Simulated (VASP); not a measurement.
Calculation: exact exchange on PBE orbitals, VASP's PBE PAW potentials (set 64) (plane waves; VASP).

The input files of a VASP run:

**KPOINTS**
```
Automatic
0
G
4 4 4
```

POSCAR:
```
GaP
1
    0.0000000000     2.7608590000     2.7608590000
    2.7608590000     0.0000000000     2.7608590000
    2.7608590000     2.7608590000     0.0000000000
Ga P
1 1
Direct
  0.0000000000   0.0000000000   0.0000000000
  0.2500000000   0.2500000000   0.2500000000
```

### INCAR
```
! general
SYSTEM  =GaP
PREC    =Normal
ENCUT   =500
LREAL   =.FALSE.
LASPH   =.TRUE.
ISYM    =3

! electronic loop
EDIFF   =1E-8
NELM    =1
ALGO    =Eigenval

! smearing
ISMEAR  =0
SIGMA   =0.01

! functional
GGA     =PE
AGGAC   =0.0
ALDAC   =0.0
LHFCALC =.TRUE.
AEXX    =1.0
PRECFOCK=Normal

! output
LWAVE   =.FALSE.
LCHARG  =.FALSE.
```

POTCAR, in this order: Ga_d_GW P_GW (PBE.64 set). Program: vasp_std. Read from the step before: WAVECAR.

The run wrote:

### OSZICAR
```
       N       E                     dE             d eps       ncg     rms          rms(c)
EIG:   1    -0.162607103294E+02   -0.16261E+02    0.00000E+00     0   0.000E+00
   1 F= -.16260710E+02 E0= -.16260710E+02  d E =-.115847E-59
```

### OUTCAR
```
------------------------ aborting loop because EDIFF is reached ----------------------------------------
  volume of cell :       42.09
      direct lattice vectors                 reciprocal lattice vectors
     0.000000000  2.760859000  2.760859000    -0.181103055  0.181103055  0.181103055
     2.760859000  0.000000000  2.760859000     0.181103055 -0.181103055  0.181103055
     2.760859000  2.760859000  0.000000000     0.181103055  0.181103055 -0.181103055
  FREE ENERGIE OF THE ION-ELECTRON SYSTEM (eV)
  ---------------------------------------------------
  free  energy   TOTEN  =       -16.2607103294 eV

  energy  without entropy=      -16.2607103294  energy(sigma->0) =      -16.26071033

  exchange ACFDT corr.  =         0.00000000  see jH, gK, PRB 81, 115126
```
(Selected blocks of OUTCAR.)

The energy is that of exact exchange on fixed PBE orbitals, with no correlation energy in it.

The compound is GaP in the zinc blende structure. This cell is one point of a volume scan, at 1.04 of the reference volume. The k-mesh is coarse (spacing up to 0.49 per Å, 2π included), so the numbers may not be converged in it.
